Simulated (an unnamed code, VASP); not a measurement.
# ZnSi3Pt in two plane-wave programs, part 2 of 2

Aim: how closely do two programs agree when they are given the same cell, functional and k mesh? The two relaxations start from unlike cells of this crystal (the structure described is the unnamed code's start), so only their ends are compared.

VASP 6.6.1 and the unnamed code.

So far: Set-up; the unnamed code: relaxation of cell and atoms, r2SCAN.

**3. VASP: relaxation of cell and atoms, r2SCAN**

Level of this step: r2SCAN; plane waves and PAW (Pt, Zn, Si) (VASP).

Its own start cell and the same functional, mesh and smearing now go to VASP, with its own data sets.

Lines of VASP's logs that name or quote its potential files are left out.

INCAR reads:

```
SYSTEM = ZnSi3Pt
PREC = Accurate
ENCUT = 550
EDIFF = 1E-07
NELM = 120
ISMEAR = -1
SIGMA = 0.05
LREAL = .FALSE.
ALGO = Normal
METAGGA = R2SCAN
LASPH = .TRUE.
NBANDS = 23
LORBIT = 11
LWAVE = .FALSE.
LCHARG = .FALSE.
ISIF = 3
IBRION = 2
NSW = 80
EDIFFG = -0.005
GGA_COMPAT = .FALSE.
NELMIN = 4
LMIXTAU = .TRUE.
KPAR = 2
```

POSCAR reads:

```
ZnSi3Pt
1.0
   -1.9273468058      1.9273468058      5.3725633348
    1.9273468058     -1.9273468058      5.3725633348
    1.9273468058      1.9273468058     -5.3725633348
Pt Zn Si
1 1 3
Direct
    0.6216085486      0.6216085486      0.0000000000
    0.0348992577      0.0348992577      0.0000000000
    0.2613313721      0.7613313721      0.5000000000
    0.7613313721      0.2613313721      0.5000000000
    0.4015293712      0.4015293712      0.0000000000
```

KPOINTS reads:

```
Automatic mesh
0
Gamma
10 10 10
0 0 0
```

The projector-augmented-wave data sets are Pt, Zn and Si (PBE family, release 64).

Command:

```console
$ mpirun -np 2 vasp_std
```

Numbers of over 12 decimals in the logs are rounded to 6 here.

The program printed:

```text
[banner, memory and clock lines left out]
running    2 mpi-ranks, on    1 nodes
 distrk:  each k-point on    1 cores,    2 groups
 distr:  one band on    1 cores,    1 groups

 POSCAR found type information on POSCAR PtZnSi
 POSCAR found :  3 types and       5 ions
|                                                                             |
|               ----> ADVICE to this user running VASP <----                  |
|                                                                             |
|     You enforced a specific xc type in the INCAR file but a different       |
|     [... a line on the potential file left out ...]
|     I HOPE YOU KNOW WHAT YOU ARE DOING!                                     |
|                                                                             |

 LDA part: xc-table for (None), standard interpolation
 POSCAR, INCAR and KPOINTS ok, starting setup
 FFT: planning ... GRIDC
 FFT: planning ... GRID_SOFT
 FFT: planning ... GRID
 WAVECAR not read
 entering main loop
       N       E                     dE             d eps       ncg     rms          rms(c)
DAV:   1     0.124972234357E+03    0.12497E+03   -0.15583E+04  4692   0.166E+03
DAV:   2    -0.804084550837E+02   -0.20538E+03   -0.19414E+03  4895   0.341E+02
DAV:   3    -0.938410769332E+02   -0.13433E+02   -0.13051E+02  5948   0.850E+01
DAV:   4    -0.940894598294E+02   -0.24838E+00   -0.24799E+00  5406   0.113E+01
DAV:   5    -0.940937222191E+02   -0.42624E-02   -0.42616E-02  5970   0.152E+00    0.145E+01
DAV:   6    -0.882111296793E+02    0.58826E+01   -0.11159E+01  5614   0.392E+01    0.913E+00
DAV:   7    -0.867925903705E+02    0.14185E+01   -0.18235E+00  5253   0.138E+01    0.517E+00
DAV:   8    -0.867817600168E+02    0.10830E-01   -0.54663E-01  5336   0.570E+00    0.158E+00
DAV:   9    -0.867790226979E+02    0.27373E-02   -0.19274E-01  5014   0.378E+00    0.340E-01
DAV:  10    -0.868338415980E+02   -0.54819E-01   -0.10285E-01  5329   0.239E+00    0.261E-01
DAV:  11    -0.868334818709E+02    0.35973E-03   -0.38083E-03  5620   0.578E-01    0.188E-01
DAV:  12    -0.868385145882E+02   -0.50327E-02   -0.94409E-03  5484   0.872E-01    0.743E-02
DAV:  13    -0.868384484287E+02    0.66159E-04   -0.84642E-04  5912   0.284E-01    0.372E-02
DAV:  14    -0.868385437241E+02   -0.95295E-04   -0.19465E-04  5378   0.103E-01    0.204E-02
DAV:  15    -0.868385898892E+02   -0.46165E-04   -0.12220E-04  4923   0.878E-02    0.942E-03
DAV:  16    -0.868386036821E+02   -0.13793E-04   -0.27250E-05  5588   0.468E-02    0.362E-03
DAV:  17    -0.868386048642E+02   -0.11822E-05   -0.27861E-06  5616   0.130E-02    0.168E-03
DAV:  18    -0.868386038912E+02    0.97308E-06   -0.14425E-06  5112   0.107E-02    0.108E-03
DAV:  19    -0.868386048163E+02   -0.92514E-06   -0.55337E-07  5091   0.749E-03    0.458E-04
DAV:  20    -0.868386047162E+02    0.10013E-06   -0.40824E-08  2808   0.302E-03    0.137E-04
DAV:  21    -0.868386046399E+02    0.76318E-07   -0.66781E-09  2556   0.730E-04
   1 F= -.86838605E+02 E0= -.86832187E+02  d E =-.868386E+02
[... from here on, the cycles between the ionic steps are left out ...]
   2 F= -.86838655E+02 E0= -.86832240E+02  d E =-.499240E-04
   3 F= -.86838659E+02 E0= -.86832246E+02  d E =-.546384E-04
   4 F= -.86838701E+02 E0= -.86832288E+02  d E =-.412783E-04
   5 F= -.86838788E+02 E0= -.86832378E+02  d E =-.129191E-03
   6 F= -.86838783E+02 E0= -.86832373E+02  d E =-.123614E-03
   7 F= -.86838814E+02 E0= -.86832404E+02  d E =-.154977E-03
   8 F= -.86838856E+02 E0= -.86832441E+02  d E =-.416053E-04
   9 F= -.86838865E+02 E0= -.86832444E+02  d E =-.510722E-04
  10 F= -.86838867E+02 E0= -.86832447E+02  d E =-.523478E-04
 curvature:  -1.53 expect dE=-0.210E-04 dE for cont linesearch -0.863E-10
 trial: gam= 0.14957 g(F)=  0.128E-04 g(S)=  0.840E-06 ort = 0.104E-06 (trialstep = 0.838E+00)
 search vector abs. value=  0.180E-04
 bond charge predicted
       N       E                     dE             d eps       ncg     rms          rms(c)
DAV:   1    -0.868388798111E+02   -0.13144E-04   -0.12579E-03  4867   0.260E-01    0.207E-02
DAV:   2    -0.868388684009E+02    0.11410E-04   -0.50763E-05  6208   0.972E-02    0.919E-03
DAV:   3    -0.868388689732E+02   -0.57232E-06   -0.37578E-06  5951   0.193E-02    0.496E-03
DAV:   4    -0.868388700602E+02   -0.10870E-05   -0.77614E-07  5308   0.753E-03    0.182E-03
DAV:   5    -0.868388710548E+02   -0.99465E-06   -0.26590E-07  3961   0.443E-03    0.663E-04
DAV:   6    -0.868388714918E+02   -0.43695E-06   -0.17823E-07  3212   0.339E-03    0.277E-04
DAV:   7    -0.868388715854E+02   -0.93577E-07   -0.40192E-08  2430   0.159E-03
  11 F= -.86838872E+02 E0= -.86832448E+02  d E =-.498269E-05
 trial-energy change:   -0.000005  1 .order   -0.000007   -0.000011   -0.000003
 step:   1.1301(harm=  1.1301)  dis= 0.00044  next Energy=   -86.838874 (dE=-0.774E-05)
 reached required accuracy - stopping structural energy minimisation
```

From OUTCAR (step 3):

```text
ion  position               nearest neighbor table
   1  0.622  0.622  0.000-   5 2.36   4 2.44   3 2.44   3 2.44   4 2.44   2 2.88   2 2.88   2 2.88
                             2 2.88
   2  0.035  0.035  0.000-   1 2.88   1 2.88   1 2.88   1 2.88   5 3.08   5 3.08   5 3.08   5 3.08

  LATTYP: Found a body centered tetragonal cell.
 ALAT       =     3.8546936116
 C/A-ratio  =     2.7875436422

 Subroutine GETGRP returns: Found  8 space group operations
 (whereof  8 operations were pure point group operations)

The static configuration has the point symmetry C_4v.

 Found    102 irreducible k-points:

   k-points           NKPTS =    102   k-points in BZ     NKDIM =    102   number of bands    NBANDS=     23

   dimension x,y,z NGX =    48 NGY =   48 NGZ =   48
   dimension x,y,z NGXF=    96 NGYF=   96 NGZF=   96

   ENCUT  =  550.0 eV  40.42 Ry    6.36 a.u.  11.52 11.52 11.52*2*pi/ulx,y,z

   NELECT =      34.0000    total number of electrons

 k-points in reciprocal lattice and weights: Automatic mesh
   0.00000000  0.00000000  0.00000000       0.001
   0.10000000 -0.00000000  0.00000000       0.008
   0.20000000 -0.00000000  0.00000000       0.008
   0.30000000 -0.00000000  0.00000000       0.008
   0.40000000 -0.00000000  0.00000000       0.008
   0.50000000 -0.00000000  0.00000000       0.004
   0.10000000  0.10000000  0.00000000       0.008
   0.20000000  0.10000000  0.00000000       0.016
   0.30000000  0.10000000  0.00000000       0.016
[...]
-0.40000000 -0.40000000  0.40000000       0.002
   0.50000000  0.50000000  0.50000000       0.001

 average (electrostatic) potential at core
       1 -72.4786       2 -37.1096       3 -85.0977       4 -85.0977       5 -84.7405

 E-fermi :   8.1750

 k-point     1 :       0.0000    0.0000    0.0000
  band No.  band energies     occupation
    ...
     15       5.8334      2.00000
     16       5.9488      2.00000
     17       7.9207      1.98770
     18       8.0968      1.65347
     19       8.0968      1.65347
     20      10.7575      0.00000
     21      12.1985      0.00000
     22      13.9366      0.00000
     23      13.9366      0.00000

 k-point     2 :       0.1000   -0.0000    0.0000
  band No.  band energies     occupation
    ...
     13       4.0412      2.00000
     14       5.1073      2.00000
     15       5.8518      2.00000
     16       6.5199      2.00000
     17       7.3275      2.00000
     18       8.2930      0.17242
     19       8.6993      0.00006
     20      11.1589      0.00000
     21      12.5078      0.00000
     22      12.8640      0.00000
    ...

 k-point     3 :       0.2000   -0.0000    0.0000
  band No.  band energies     occupation
    ...
     13       3.7558      2.00000
     14       4.6410      2.00000
     15       5.8930      2.00000
     16       6.1814      2.00000
     17       7.0343      2.00000
     18       8.7316      0.00003
     19      10.1228      0.00000
     20      11.4428      0.00000
     21      11.7992      0.00000
     22      12.5754      0.00000
    ...

  Total        0.0022545      0.0022545     -0.0060539      0.0000000      0.0000000      0.0000000
  in kB        0.0452137      0.0452137     -0.1214107      0.0000000      0.0000000      0.0000000
  external PRESSURE =      -0.0103277 kB  Pullay stress =       0.0000000 kB

  energy-cutoff  :      550.00
  volume of cell :       79.89
      direct lattice vectors                 reciprocal lattice vectors
    -1.927631178  1.927631178  5.375042172     0.000000000  0.259385720  0.093022526
     1.927631178 -1.927631178  5.375042172     0.259385720  0.000000000  0.093022526
     1.927631178  1.927631178 -5.375042172     0.259385720  0.259385720  0.000000000

 POSITION                                       TOTAL-FORCE (eV/Angst)
 -----------------------------------------------------------------------------------
      0.00000      0.00000      6.67862         0.000000      0.000000      0.004590
      0.00000      0.00000      0.38716        -0.000000     -0.000000      0.000544
      1.92763     -0.00000      2.80678        -0.000000     -0.000000     -0.001795
     -0.00000      1.92763      2.80678        -0.000000     -0.000000     -0.001795
      0.00000      0.00000      4.31332        -0.000000     -0.000000     -0.001544
 -----------------------------------------------------------------------------------
    total drift:                                0.000001      0.000001      0.007526

  FREE ENERGIE OF THE ION-ELECTRON SYSTEM (eV)
  ---------------------------------------------------
  free  energy   TOTEN  =       -86.8388715854 eV

  energy  without entropy=      -86.8260245344  energy(sigma->0) =      -86.83244806

 reached required accuracy - stopping structural energy minimisation

 total charge
# of ion       s       p       d       tot
------------------------------------------
    1        0.765   0.794   8.134   9.693
    2        0.551   0.292   9.776  10.619
    3        0.772   0.829   0.000   1.601
    4        0.772   0.829   0.000   1.601
    5        0.755   0.869   0.000   1.624
--------------------------------------------------
tot          3.616   3.613  17.910  25.139

[... 3 further parts left out ...]
```

CONTCAR:

```
ZnSi3Pt
   1.00000000000000
    -1.9276311776347974    1.9276311776347974    5.3750421724970234
     1.9276311776347974   -1.9276311776347974    5.3750421724970234
     1.9276311776347974    1.9276311776347974   -5.3750421724970234
  Pt              Zn              Si
     1     1     3
Direct
     0.6212618626964844    0.6212618626964844    0.0000000000000000
     0.0360145173138000    0.0360145173138000    0.0000000000000000
     0.2610937802057217    0.7610937802057218    0.5000000000000000
     0.7610937802057218    0.2610937802057217    0.5000000000000000
     0.4012359812782746    0.4012359812782746    0.0000000000000000
```

**4. Differences**

Known differences besides the potentials themselves: VASP keeps PBE cores, the unnamed code makes them for the functional; the data sets hold 42 valence electrons in the unnamed code (on its PAW soft_1 files) and 34 in VASP; the cutoff is 500 eV in the unnamed code and 550 eV in VASP; the unnamed code adds a Pulay correction to the stress that steers its cell, VASP none. Total energies have different zeros and are not compared.

Both answers:

```csv
quantity,unnamed code,VASP,difference
volume (Å³),79.86,79.89,-0.04 %
"edge a after relaxation, in the typed setting (Å)",6.027,6.027,+0.00 %
```

**5. What came out**

```yaml
difference_in_volume_relaxation_of_cell_and_atoms_r2scan: -0.037 %
```

**Reading.** The difference in volume is -0.037 % (relaxation of cell and atoms, r2SCAN), within the 1.2 % picked in this series as the mark of a large difference, as far as the stopping tolerances let one tell. The data sets hold unlike numbers of valence electrons (42 in the unnamed code and 34 in VASP), so part of the differences may come from the potentials. How closely two codes agree says nothing of how well the functional describes the real material.

[Lines on the potential files, build, host, timing and source positions are cut from VASP's logs without a mark.]

[Logs are printed without paths, hosts, clocks, repeated set-up lines and the standing remarks that a program may print on its own settings, such as how far it seeks lower states.]

[Hosts, paths, dates, database ids (printed as entryN), source tags and the programs' standing remarks are cut or masked in the printed files.]

[VASP runs that did not converge can be left out without a line of their own.]
